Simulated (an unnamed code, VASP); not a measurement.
# InSe in two plane-wave programs

Aim: how closely do two programs agree when they are given the same cell, functional and k mesh? The cell is taken from a series of runs on this material, whose earlier steps may have relaxed, scaled, displaced or heated it; both programs get it as it stands.

Method: plane waves, with VASP 6.6.1 beside it; PBEsol, in the unnamed code.

## (1) The structure

The cell holds 4 atoms: 2 In and 2 Se. Its edges and angles: a = 3.956 Å, b = 3.956 Å, c = 34.100 Å, α = 90.0°, β = 90.0°, γ = 120.0°. Vacuum lies along c.

## (2) the unnamed code: zone-centre phonons, PBEsol, pair 1

The unnamed code runs on its PAW soft_1 files.

Second derivatives magnify differences that forces hide, and they need a tight electronic threshold.

input.yaml

```yaml
crystal:
  lattice:
    - [3.9561252027, 0.0, 0.0]
    - [-1.9780626014, 3.4261049261, 0.0]
    - [0.0, 0.0, 34.09996]
  atoms:
    - { symbol: In, position: [0.3333333333, 0.6666666667, 0.3632098756] }
    - { symbol: In, position: [0.3333333333, 0.6666666667, 0.2819521715] }
    - { symbol: Se, position: [0.6666666667, 0.3333333333, 0.4014884398] }
    - { symbol: Se, position: [0.6666666667, 0.3333333333, 0.2436736073] }
  periodic: [true, true, false]
kpoints:
  mp_grid: { grid: [9, 9, 1] }
hamiltonian:
  xc: pbesol
  pseudopotentials: { kind: paw, paw: { folder: soft_1 }, xc_functional: pbe }
scf:
  occupations: { method: fixed }
output:
  eigenvalues: true
phonons:
  method: dfpt
```

On the command line:

```sh
> dft run input.yaml --threads 4 --pin off --max-ram 16384MiB --backend cpu --events-out ev --progress --plain --runs-dir out
```

Numbers of over 12 decimals in the logs are rounded to 6 here.

Output:

```text
Warning: crystal.symmetry: narrowed to the stabiliser of the run's FFT grids — unitary ops 12 → 6. A phonons.method: dfpt run fills in the rows of the dynamical matrix that it does not solve by its symmetry operations, which is exact only for operations that map its FFT grids onto themselves: filled in by any other, the frequencies could depend on the order in which like atoms are typed, or, by more than the grids' own error, on where the crystal sits among the grids' points. Excluded: 6 operations. The run can therefore solve more perturbations, solve them on more k-points, or both, and cost more. [rest of the remark cut]
Engine: dft, aarch64-unknown-linux-gnu
Pseudopotentials: kind: paw
Pseudopotential: In, paw, valence charge 13, recommended cutoff 420 eV (normal), soft_1/In.paw
Pseudopotential: Se, paw, valence charge 16, recommended cutoff 420 eV (normal), soft_1/Se.paw
Functional definition: PBEsol
  exchange = pbesol_x
  correlation = pbesol_c
Crystal: 4 atoms, lattice volume = 462.194 Å³
Basis set: ecut = 420 eV, 9137 PW (Γ), exchange–correlation on 54×54×480 points (8 copies of the dense FFT grid, shifted against one another)
Bands: 35, of which v1, the nominal top of the filled ones, is band 29 counted from 1 (28 counted from 0)
Symmetry: 12 space group operations
k-points: 25 of 81 (irreducible under 2 space group operations, time reversal used)
Non-local potential: In, projectors of the file, l = 0: 2, l = 1: 2, l = 2: 2, l = 3: 1
Non-local potential: Se, projectors of the file, l = 0: 2, l = 1: 2, l = 2: 3, l = 3: 1
PAW form: soft (Blöchl's): semilocal exchange-correlation on the pseudo side does not see the compensation charge
PAW frozen core: In, regenerated for the run's functional, and the local potential with it (the file was generated under x = pbe(κ = 0.804, μ = 0.219515), c = pbe(β = 0.066725))
PAW frozen core: Se, regenerated for the run's functional, and the local potential with it (the file was generated under x = pbe(κ = 0.804, μ = 0.219515), c = pbe(β = 0.066725))
PAW one-centre angular grid: In, 590 points (default); XC on 64 Gauss nodes
PAW one-centre angular grid: Se, 590 points (default); XC on 64 Gauss nodes
Initial density: superposition of atomic densities (neutral atoms: chi_scale 0, normalization atom)
Initial wavefunctions: pseudopotential atomic-orbital guess
Functional: x = pbesol(κ = 0.804, μ = 0.123457), c = pbesol(β = 0.046)
iter 1 solved again at ethr=2.97e-3 eV; its pass at ethr=3.10e-3 eV (dr2=1.72e0 eV) is discarded
SCF iter   1: F=—  HF=-21901.721972 eV  |F-HF|=—  |Δ(HF+E_count)|=         —  Δρ=1.45e-2  dr2=1.74e0  ethr=2.97e-3  ⟨swp⟩=1.0  Hψ=4673  notcnv=0  defer=80
preconditioner: auto → Resta (q_TF=auto, 1.930 Å⁻¹)  ε∞=1.6  [insulator: Δε(μ)=1.895 eV  Ē_g=13.637 eV  n_scr=62 (ndim 8)  ℏωp=10.6 eV  f_vac=0.731  ε∞_Penn≈1.6  vacuum switching on, ρ_ref=1.3e-2 e/Å³]
SCF iter   2: F=—  HF=-21901.350152 eV  |F-HF|=—  |Δ(HF+E_count)|=   3.72e-1  Δρ=7.50e-3  dr2=6.10e-1  ethr=2.97e-3  ⟨swp⟩=4.7  Hψ=1728  notcnv=0  defer=100
SCF iter   3: F=—  HF=-21901.273657 eV  |F-HF|=—  |Δ(HF+E_count)|=   7.65e-2  Δρ=4.25e-3  dr2=1.63e-1  ethr=1.05e-3  ⟨swp⟩=4.4  Hψ=1760  notcnv=0  defer=100
SCF iter   4: F=—  HF=-21901.252684 eV  |F-HF|=—  |Δ(HF+E_count)|=   2.10e-2  Δρ=1.83e-3  dr2=1.99e-2  ethr=2.82e-4  ⟨swp⟩=3.1  Hψ=1230  notcnv=0  defer=100
SCF iter   5: F=—  HF=-21901.249750 eV  |F-HF|=—  |Δ(HF+E_count)|=   2.93e-3  Δρ=4.33e-4  dr2=9.97e-4  ethr=3.42e-5  ⟨swp⟩=3.0  Hψ=1350  notcnv=0  defer=100
SCF iter   6: F=—  HF=-21901.249893 eV  |F-HF|=—  |Δ(HF+E_count)|=   1.43e-4  Δρ=1.11e-4  dr2=3.81e-5  ethr=1.72e-6  ⟨swp⟩=3.2  Hψ=1928  notcnv=0  defer=100
SCF iter   7: F=—  HF=-21901.249899 eV  |F-HF|=—  |Δ(HF+E_count)|=   6.38e-6  Δρ=3.23e-5  dr2=2.68e-6  ethr=6.57e-8  ⟨swp⟩=3.6  Hψ=2084  notcnv=0  defer=100
SCF iter   8: F=—  HF=-21901.249936 eV  |F-HF|=—  |Δ(HF+E_count)|=   3.73e-5  Δρ=6.76e-6  dr2=3.18e-7  ethr=4.62e-9  ⟨swp⟩=2.6  Hψ=1666  notcnv=0  defer=100
SCF iter   9: F=—  HF=-21901.249936 eV  |F-HF|=—  |Δ(HF+E_count)|=   2.27e-7  Δρ=3.40e-6  dr2=4.43e-8  ethr=5.48e-10  ⟨swp⟩=3.1  Hψ=1848  notcnv=0  defer=100
SCF iter  10: F=—  HF=-21901.249936 eV  |F-HF|=—  |Δ(HF+E_count)|=   6.61e-9  Δρ=1.11e-6  dr2=5.20e-9  ethr=7.64e-11  ⟨swp⟩=2.9  Hψ=1950  notcnv=0  defer=100
SCF iter  11: F=—  HF=-21901.249936 eV  |F-HF|=—  |Δ(HF+E_count)|=   2.72e-9  Δρ=1.94e-7  dr2=1.91e-10  ethr=8.97e-12  ⟨swp⟩=2.5  Hψ=1682  notcnv=0  defer=99
SCF iter  12: F=—  HF=-21901.249936 eV  |F-HF|=—  |Δ(HF+E_count)|=  4.37e-11  Δρ=8.47e-8  dr2=1.19e-10  ethr=1.00e-12  ⟨swp⟩=25.9  Hψ=8448  notcnv=0
SCF iter  13: F=-21901.249936 eV  HF=-21901.249936 eV  |F-HF|=5.09e-11  |Δ(HF+E_count)|=  5.09e-11  Δρ=2.49e-8  dr2=2.27e-12  ethr=1.00e-12  ⟨swp⟩=7.9  Hψ=4547  notcnv=0
SCF 1 converged in 13 iterations: F = -21901.249936 eV  dr2 = 2.27e-12
  greatest PAW one-centre occupation: 1.000 electrons in one spin orbital (limit 2), on the Se atom at site 2 (counted from 0), in its partial waves of l = 2
DFPT response loops at Γ: preconditioner auto → none (the input reference at scf.mixing.eps_inf says where Resta's filter doesn't serve); β = 0.50; Broyden in place of MSR1
SCF converged after 13 iterations
Free energy (F): -21901.249936 eV
Harris-Foulkes:  -21901.249936 eV  (|F-HF|=5.09e-11)
Internal energy: -21901.249936 eV  (E = F + TS)
E sigma→0 (E₀):  -21901.249936 eV
Fermi energy:    -6.063253 eV
--- Per-component energies (eV) ---
  E_band       = -1636.648579
  E_kinetic    = 659.291572
  E_local      = -141469.971482  (includes V_loc(G=0)·N_el)
  E_nonlocal   = -48.311898
  E_hartree    = 70257.626917
  E_xc         = -451.871247
  E_vxc        = -359.012231  (∫ρ·V_xc dr)
  E_paw        = -12449.086003  (= ΣΔE_a)
  E_vpaw       = -933.897997  (= ΣTr[D̂ρ^β])
  E_aug_tail   = -0.000452  (compensation charges beyond the density's cutoff)
  E_ewald      = 61598.583947
  E_core_change = 2.488711  (= ΣΔE_core)
  E_smearing   = -0.000000  (= −TS)
  E_closure    = -0.000000  (closes the sum)
  Σ components = -21901.249936   (vs F -21901.249936, Δ=0.00e0)
--- Band table (eV; the first three rows and the last of 25) ---
  k-point 0: bands = [... 25 lower, -6.3681, -6.2929, -6.2929, -6.1479, -4.2422, -3.0585, -0.7704 (-0.7704°), -0.7704 (-0.7704°), ... 2 higher]
  k-point 1: bands = [... 25 lower, -6.9741, -6.5289, -6.4353, -6.0835, -3.6525, -2.4266, -1.4328 (-1.4328°), -0.6555 (-0.6555°), ... 2 higher]
  k-point 2: bands = [... 25 lower, -7.7332, -6.8918, -6.7603, -6.0876, -3.1087, -2.8553, -1.1039 (-1.1039°), -1.0025 (-1.0025°), ... 2 higher]
  k-point 24: bands = [... 25 lower, -8.3177, -8.0264, -7.5855, -6.4649, -2.9806, -2.7951, -1.9175, -0.6293, ... 2 higher]
  ° read free of the cell's end (the report's vacuum.weakly_bound_levels)
--- Phonons (Γ-DFPT): 8 representative perturbations + reference, on 25 of 81 k-points (Σ response iterations 31) ---
  ASR residual: 4.493e-5 → 0.000e0 eV/Å²; symmetrization residual: 3.448e-5 eV/Å²
  The last average, over the group as it would stand without the narrowing to the FFT grids, took up to 7.772e-6 eV/Å² of the zone centre's force constants
  ASR residual per site (eV/Å²): 2.23e-5 8.32e-6 2.05e-5 4.49e-5
  Γ frequencies (cm⁻¹): 0.00 0.00 0.00 36.25 36.25 106.79 171.68 171.68 175.56 175.56 203.38 230.28
  non-analytic LO–TO correction: not included (Born effective charges unavailable; polar crystals: no LO–TO splitting at Γ)
```

Elapsed: 2.1 min, on 4 threads of Arm Neoverse V1, shared host; peak memory 1.8 GiB.

[end of part 1 of 3]

[Lines on the potential files, build, host, timing and source positions are cut from VASP's logs without a mark.]

[Logs are printed without paths, hosts, clocks, repeated set-up lines and the standing remarks that a program may print on its own settings, such as how far it seeks lower states.]

[Hosts, paths, dates, database ids (printed as entryN), source tags and the programs' standing remarks are cut or masked in the printed files.]

[VASP runs that did not converge can be left out without a line of their own.]
